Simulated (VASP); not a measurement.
OSZICAR of a VASP run on K₂S (space group Fm-3m):

File OSZICAR:
```
       N       E                     dE             d eps       ncg     rms          rms(c)
DAV:   1     0.116187683893E+03    0.11619E+03   -0.84848E+03   256   0.859E+02
DAV:   2    -0.263919539929E+01   -0.11883E+03   -0.11623E+03   312   0.271E+02
DAV:   3    -0.106978003758E+02   -0.80586E+01   -0.80446E+01   496   0.551E+01
DAV:   4    -0.108226110031E+02   -0.12481E+00   -0.12480E+00   360   0.671E+00
DAV:   5    -0.108262871990E+02   -0.36762E-02   -0.36762E-02   416   0.829E-01    0.568E+00
DAV:   6    -0.945532526600E+01    0.13710E+01   -0.40931E+00   280   0.868E+00    0.508E+00
DAV:   7    -0.937545345493E+01    0.79872E-01   -0.11541E+00   312   0.393E+00    0.394E+00
DAV:   8    -0.939255810971E+01   -0.17105E-01   -0.23068E-01   280   0.216E+00    0.476E-01
DAV:   9    -0.938755351448E+01    0.50046E-02   -0.65993E-02   336   0.918E-01    0.424E-01
DAV:  10    -0.939224536674E+01   -0.46919E-02   -0.63213E-03   264   0.377E-01    0.175E-01
DAV:  11    -0.939287951714E+01   -0.63415E-03   -0.20630E-03   312   0.176E-01    0.365E-02
DAV:  12    -0.939308319347E+01   -0.20368E-03   -0.70506E-04   264   0.945E-02    0.508E-02
DAV:  13    -0.939307278035E+01    0.10413E-04   -0.18312E-04   376   0.434E-02    0.906E-03
DAV:  14    -0.939307327521E+01   -0.49486E-06   -0.71852E-06   232   0.119E-02
   1 F= -.93930733E+01 E0= -.93930733E+01  d E =-.770771E-28
```

Q: Which electronic solver shows in the log?

A: It is blocked Davidson (ALGO = Normal, or the opening steps of other solvers). The INCAR had ALGO = Normal.

Q: Can the final energy be trusted as converged?

A: Only in the electronic loop: the last changes in energy fall below EDIFF. The log doesn't show whether the cutoff (300 eV) and the k-mesh (4×4×4) are converged. The run used EDIFF = 1E-6, NELM = 100 (PBE GGA, plane waves, VASP's PBE PAW potentials (set 64)).

The structure comes from a computed database's K2S entry; how it stands against other phases isn't given here. The cell was not relaxed at this level. The run is one of a series of settings (AEXX removed, HFSCREEN removed, ISYM removed, LHFCALC removed, PRECFOCK removed against the base run), some of them coarse on purpose.
